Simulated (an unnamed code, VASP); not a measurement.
# Cross-check of TiAl31P32 (Ti_Al) between VASP and the unnamed code

Aim: how closely do two programs agree when they are given the same cell, functional and k mesh? The cell is taken from a series of runs on this material, whose earlier steps may have relaxed, scaled, displaced or heated it; both programs get it as it stands.

Calculated with the unnamed code; plane waves, with VASP 6.6.1 beside it; HSE06.

In doubt: the hybrid run may have settled on a false gap or state, so the values of those runs are not to be relied on; a hybrid run on one k-point, which bears on gaps, levels and energies.

## 1. The starting structure

The cell holds 64 atoms: 31 Al, 32 P and 1 Ti. Cell: a = 10.867 Å, b = 10.867 Å, c = 10.867 Å, α = 90.0°, β = 90.0°, γ = 90.0°. It derives from AlP (AlP (F-43m)). Nearest the centre at fractional (0.500, 0.500, 0.500): Ti64 at 0.01 Å, P35 at 2.42 Å, P53 at 2.42 Å, P46 at 2.42 Å, P56 at 2.43 Å, Al8 at 3.84 Å, Al22 at 3.84 Å, Al18 at 3.84 Å.

## 2. The unnamed code: single point, HSE06

The unnamed code runs on its default PAW (the set named soft_2) files.

A single point takes one fixed geometry, so differences don't come from the geometry; what else differs is listed under the comparison.

Input file input.yaml:

```yaml
crystal:
  lattice:
    - [10.86749834, 0.0, 0.0]
    - [0.0, 0.0, -10.86749834]
    - [0.0, 10.86749834, 0.0]
  atoms:
    - { symbol: Al, position: [0.00019169, 0.00035208, -0.00025789] }
    - { symbol: Al, position: [0.00051862, 0.24942345, 0.24971218] }
    - { symbol: Al, position: [0.25097605, -0.00041988, 0.25055968] }
    - { symbol: Al, position: [0.25015998, 0.24941022, 6.546e-05] }
    - { symbol: P, position: [0.12553766, 0.12457715, 0.37488981] }
    - { symbol: P, position: [0.12353126, 0.37442417, 0.12308167] }
    - { symbol: P, position: [0.37531205, 0.12455422, 0.12509654] }
    - { symbol: P, position: [0.3695943, 0.37552171, 0.36912237] }
    - { symbol: Al, position: [0.00021921, 0.00035723, 0.49976164] }
    - { symbol: Al, position: [-8.152e-05, 0.24943257, 0.74980125] }
    - { symbol: Al, position: [0.25101327, 0.00113774, 0.74896959] }
    - { symbol: Al, position: [0.2496166, 0.25069235, 0.49957919] }
    - { symbol: P, position: [0.12541974, 0.12479085, 0.87453852] }
    - { symbol: P, position: [0.1243449, 0.37485212, 0.62512059] }
    - { symbol: P, position: [0.3759984, 0.12666078, 0.62396004] }
    - { symbol: P, position: [0.37484111, 0.37482589, 0.87560262] }
    - { symbol: Al, position: [0.00021634, 0.50036003, -0.0002126] }
    - { symbol: Al, position: [-9.671e-05, 0.75130536, 0.24971414] }
    - { symbol: Al, position: [0.24665947, 0.50127338, 0.24620756] }
    - { symbol: Al, position: [0.25017236, 0.75130011, -0.00055404] }
    - { symbol: P, position: [0.12433378, 0.62587092, 0.37437699] }
    - { symbol: P, position: [0.12542361, 0.87592322, 0.12496041] }
    - { symbol: P, position: [0.37485075, 0.62586928, 0.12389081] }
    - { symbol: P, position: [0.37597283, 0.8740471, 0.37552284] }
    - { symbol: Al, position: [0.00019601, 0.50034699, 0.49974482] }
    - { symbol: Al, position: [0.00053666, 0.75127996, 0.74978472] }
    - { symbol: Al, position: [0.24663483, 0.49944343, 0.75333617] }
    - { symbol: Al, position: [0.24959781, 0.75003191, 0.49990672] }
    - { symbol: P, position: [0.12350386, 0.62629037, 0.8764664] }
    - { symbol: P, position: [0.12556115, 0.87615582, 0.62463495] }
    - { symbol: P, position: [0.36954461, 0.6252358, 0.6304293] }
    - { symbol: P, position: [0.37534189, 0.87617188, 0.87444518] }
    - { symbol: Al, position: [0.50021688, 0.00035908, -0.00021426] }
    - { symbol: Al, position: [0.50002998, 0.25068535, 0.24915054] }
    - { symbol: Al, position: [0.74941253, 0.00114538, 0.25056539] }
    - { symbol: Al, position: [0.75026212, 0.24943135, -0.0005161] }
    - { symbol: P, position: [0.62441721, 0.1266741, 0.37554754] }
    - { symbol: P, position: [0.62557165, 0.37486417, 0.12389972] }
    - { symbol: P, position: [0.87499572, 0.12478772, 0.12498008] }
    - { symbol: P, position: [0.87606141, 0.37483014, 0.37439735] }
    - { symbol: Al, position: [0.50019956, 0.00035307, 0.49973295] }
    - { symbol: Al, position: [0.50038793, 0.25064041, 0.75037263] }
    - { symbol: Al, position: [0.74942682, -0.00042333, 0.74898347] }
    - { symbol: Al, position: [0.75084036, 0.25063756, 0.49993592] }
    - { symbol: P, position: [0.62509723, 0.12455449, 0.8744593] }
    - { symbol: P, position: [0.63090367, 0.37547621, 0.6304419] }
    - { symbol: P, position: [0.87490368, 0.12454059, 0.62465135] }
    - { symbol: P, position: [0.87693089, 0.37442502, 0.87648591] }
    - { symbol: Al, position: [0.50019988, 0.50034769, -0.00026617] }
    - { symbol: Al, position: [0.50037984, 0.75002733, 0.24916225] }
    - { symbol: Al, position: [0.75377691, 0.49945247, 0.24620898] }
    - { symbol: Al, position: [0.75025332, 0.75128833, 7.07e-05] }
    - { symbol: P, position: [0.63086459, 0.62521152, 0.36912599] }
    - { symbol: P, position: [0.62509769, 0.87614489, 0.12510417] }
    - { symbol: P, position: [0.87690445, 0.62629549, 0.12307432] }
    - { symbol: P, position: [0.87487877, 0.87617051, 0.37488015] }
    - { symbol: Ti, position: [0.50025015, 0.50036252, 0.49983331], spin: 1.0 }
    - { symbol: Al, position: [0.50004551, 0.75006325, 0.75036077] }
    - { symbol: Al, position: [0.75381169, 0.50126888, 0.75336322] }
    - { symbol: Al, position: [0.75082447, 0.75006038, 0.49959266] }
    - { symbol: P, position: [0.62557474, 0.62587414, 0.87560873] }
    - { symbol: P, position: [0.62443529, 0.87407692, 0.62397378] }
    - { symbol: P, position: [0.87605824, 0.62586317, 0.62511693] }
    - { symbol: P, position: [0.8749955, 0.8758976, 0.87453114] }
  host:
    repeats: [2, 2, 2]
    atoms:
      - { symbol: Al, position: [0.0, 0.0, 0.0] }
      - { symbol: Al, position: [0.0, 0.5, 0.5] }
      # ... 6 more atoms of the perfect host
basis:
  ecutwfc: 420
  xc_grid: 2
hamiltonian:
  xc: hse06
kpoints:
  mp_grid: { grid: [1, 1, 1] }
magnetization:
  spin_polarized: true
  initial_magnetization: 1
  spin_locking: { lock_magnetization: hard }
scf:
  occupations: { method: fermi_dirac, width: 0.01 }
  max_iter: 100
  n_extra_bands: 16
  lower_state_search: "off"
output:
  forces: true
checkpoint:
  read: "../exc.ground.q0_M1.run"
  write: "../exc0_q0_M1.ground.l1.6.run"
  compress: false
  write_wavefunctions: false
  write_every: 100000
```

On the command line:

```bash
$ dft run input.yaml --threads 4 --pin off --max-ram 11304MiB --backend cpu --events-out ev --progress --plain --runs-dir out
```

Numbers of over 12 decimals in the logs are rounded to 6 here.

What it wrote:

```text
Warning: the band count 149 (scf.n_extra_bands) hosts the net moment |M| = 1.0000 μB (N_el = 265) but caps the reachable moment at 2·n_bands − N_el = 33.0000 μB, below the 197 bands that the automatic rule leaves for it — a moment growing past the seed, or the majority channel's smearing tail, pins there with fewer empty majority states than that count leaves; raise or omit scf.n_extra_bands unless the cap is intended
Warning: checkpoint.read: the run can stay near the saved state's solution: 64 site(s) moved relative to the saved geometry (max |Δs| = 5.687e-3 fractional); the SCF starts from the saved state under `checkpoint.density_extrapolation: transplant`, in force with no word given; its orbitals are not used off its sites. A run without `checkpoint.read` takes nothing of the state. A lower free energy from it at the same positions (and U, V and field ramp, if any), with starting moments typed, shows a solution that this start missed, and an equal or higher one rules none out (checkpoint.read, Limitations, in the input reference)
scf.n_extra_bands = 16 over 133 filled bands (N_el = 265.0): the run solves 149 bands
exact exchange: scf.exx.singularity resolves to wigner_seitz, which cuts the screened interaction at the faces of the exchange supercell's Wigner-Seitz cell, so that each pair interacts once, at the shortest of its separations (the periodic images that this leaves out come, for a point-like exchange hole, to about 0.003 eV on a filled level). The cut falls within the interaction's reach, and what an exchange supercel [...]
Engine: dft, aarch64-unknown-linux-gnu
Pseudopotentials: kind: paw
Pseudopotential: Al, paw, valence charge 3, recommended cutoff 420 eV (normal), Al.paw
Pseudopotential: P, paw, valence charge 5, recommended cutoff 420 eV (normal), P.paw
Pseudopotential: Ti, paw, valence charge 12, recommended cutoff 420 eV (normal), Ti.paw
Functional definition: HSE06
  parameter a = 0.25
  parameter omega = 0.11/bohr
  exchange = pbe_x - a*pbe_x_sr(omega) + a*exact_x_sr(omega)
  correlation = pbe_c
Crystal: 64 atoms, lattice volume = 1283.479 Å³
Basis set: ecut = 420 eV, 25173 PW (Γ), exchange–correlation on 150×150×150 points (8 copies of the dense FFT grid, shifted against one another)
Bands: 149, of which v1, the nominal top of the filled ones, is band 133 counted from 1 (132 counted from 0)
Symmetry: 1 space group operations
Space group: P1 (ITA 1), of the structure as read, at distance tolerance 1.1e-4 Å
Magnetic group: BNS 1.1 (UNI 1), of the structure as read, at distance tolerance 1.1e-4 Å
k-points: 1
Non-local potential: Al, projectors of the file, l = 0: 2, l = 1: 2, l = 2: 1
Non-local potential: P, projectors of the file, l = 0: 2, l = 1: 2, l = 2: 2
Non-local potential: Ti, projectors of the file, l = 0: 3, l = 1: 2, l = 2: 3, l = 3: 1
PAW form: soft (Blöchl's): semilocal exchange-correlation on the pseudo side does not see the compensation charge
PAW frozen core: Al, regenerated for the run's functional, and the local potential with it (the file was generated under x = pbe(κ = 0.804, μ = 0.219515), c = pbe(β = 0.066725))
PAW frozen core: P, regenerated for the run's functional, and the local potential with it (the file was generated under x = pbe(κ = 0.804, μ = 0.219515), c = pbe(β = 0.066725))
PAW frozen core: Ti, regenerated for the run's functional, and the local potential with it (the file was generated under x = pbe(κ = 0.804, μ = 0.219515), c = pbe(β = 0.066725))
PAW one-centre angular grid: Al, 110 points (default); XC on 64 Gauss nodes
PAW one-centre angular grid: P, 110 points (default); XC on 64 Gauss nodes
PAW one-centre angular grid: Ti, 590 points (default); XC on 64 Gauss nodes
Initial density: read from a saved state, or passed on in memory by an earlier SCF of this step, an earlier step, the calling program or the single point that the run made first, carried with its atoms to this geometry
[...]
Free energy (F): -43411.822266 eV
Frozen-core exchange: fock
Harris-Foulkes:  -43411.822266 eV  (|F-HF|=1.46e-10)
Internal energy: -43411.822266 eV  (E = F + TS)
E sigma→0 (E₀):  -43411.822266 eV
Fermi energy:    6.165915 (↑ 6.166026, ↓ 5.882877) eV
--- Per-component energies (eV) ---
  E_band       = -305.124321
  E_kinetic    = 3288.194068
  E_local      = -4287.979207  (includes V_loc(G=0)·N_el)
  E_nonlocal   = 1406.505331
  E_hartree    = 1537.555641
  E_xc         = -2711.334717
  E_vxc        = -2439.556012  (∫ρ·V_xc dr)
  E_exx        = -419.053475  (= α·E_x^exact, valence–valence)
  E_paw        = -33979.457361  (= ΣΔE_a)
  E_vpaw       = -509.293141  (= ΣTr[D̂ρ^β])
  E_aug_tail   = 0.000162  (compensation charges beyond the density's cutoff)
  E_ewald      = -8242.269615
  E_core_change = -3.983095  (= ΣΔE_core)
  E_smearing   = -0.000000  (= −TS)
  E_closure    = 0.000002  (closes the sum)
  Σ components = -43411.822266   (vs F -43411.822266, Δ=7.28e-12)
--- Forces (eV/Å), atoms counted from 1 ---
  atom   1  Al     0.00084715     0.00056925     0.00025956
  atom   2  Al    -0.00125992     0.02073782     0.01756318
  atom   3  Al    -0.00538579    -0.00676485    -0.00715174
  atom   4  Al     0.02059478    -0.00124056     0.01672808
  atom   5  P     -0.03095104     0.01496089     0.00844070
  atom   6  P      0.03701211     0.03636461     0.03121392
  atom   7  P      0.01649618    -0.03019185     0.00719276
  atom   8  P      0.17403159     0.17609769     0.33391597
  atom   9  Al     0.00077767     0.00009313     0.00051020
  atom  10  Al     0.00002628    -0.01997948     0.01805506
  atom  11  Al    -0.00546286     0.00532025     0.00623408
  atom  12  Al    -0.02317592    -0.07520193    -0.01029004
  atom  13  P     -0.00499839     0.00541088    -0.01199795
  atom  14  P      0.01073985     0.01461402    -0.03088808
  atom  15  P     -0.01424929     0.01416522     0.01349489
  atom  16  P     -0.01579515    -0.00899736    -0.03011586
  atom  17  Al     0.00078918     0.00029325    -0.00013359
  atom  18  Al     0.00055803     0.01966555    -0.01808525
  atom  19  Al     0.00562134     0.00446809    -0.14511342
  atom  20  Al     0.02046437     0.00159888    -0.01686693
  atom  21  P      0.01023859    -0.01403597     0.03123396
  atom  22  P     -0.00618068    -0.00485704     0.01172841
  atom  23  P     -0.01592024     0.00947644     0.03086701
  atom  24  P     -0.01215109    -0.01289562    -0.01296898
[...]
atom  57  Ti    -0.00163729    -0.00188253     0.00055241
  atom  58  Al    -0.07597105     0.02367476     0.01006204
  atom  59  Al    -0.00703274    -0.00687398    -0.14476301
  atom  60  Al     0.02228579    -0.07602117     0.01100660
  atom  61  P      0.01526374    -0.00896073     0.03041300
  atom  62  P      0.01247333     0.01292896    -0.01273119
  atom  63  P     -0.00764770     0.01585014     0.02989826
  atom  64  P      0.00574926     0.00564014     0.01228686
  max |Σ_I F_I| component: 1.33e-5 eV/Å
--- Band table (eV) ---
  k-point 0 ↑: bands = [... 129 lower, 4.7406, 4.7407, 4.7442, 5.3662, 6.9725, 6.9725]
  k-point 0 ↓: bands = [... 129 lower, 4.7498, 4.7519, 4.7520, 7.0106, 7.0106, 7.0437]
  guard bands above this table: 14 of the run's 149 bands. The solve was not asked for them (output.publish_guard_bands: true or output.eigenvalues: true publishes all)
```

Wall time 2.9 min (4 threads of Arm Neoverse V1, shared host); peak memory 2.8 GiB.

(Continued in part 2 of 2.)

[Lines on the potential files, build, host, timing and source positions are cut from VASP's logs without a mark.]

[Logs are printed without paths, hosts, clocks, repeated set-up lines and the standing remarks that a program may print on its own settings, such as how far it seeks lower states.]

[Hosts, paths, dates, database ids (printed as entryN), source tags and the programs' standing remarks are cut or masked in the printed files.]

[VASP runs that did not converge can be left out without a line of their own.]
